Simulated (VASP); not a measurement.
These are HSE06 screened hybrid, VASP's PBE PAW potentials (set 64) (plane waves; VASP) values and carry that method's errors. For the first row: Numerical set-up: 520 eV cut-off, 6×6×6 Γ-centred mesh, Gaussian smearing of 0.050 eV, potentials Li_sv I.

```tsv
system	energy (eV/atom)
LiI (rock salt)	-3.3434
Li atom	-0.4301
I atom	-0.8851
```

Atoms are spin-polarised in a large box without symmetry, with the spin fixed by Hund's rule, and may not be in the lowest state of each functional; no zero-point energy is added.  Spin-orbit coupling is left out, which shifts such energies by up to tenths of an eV for the heavy elements here.

What is the cohesive energy per atom of LiI?

The references average (1×(-0.4301) + 1×(-0.8851))/2 = -0.6576 eV, so the cohesive energy is -0.6576 − (-3.3434) = 2.686 eV/atom.

The cell's shape comes from a PBE relaxation.
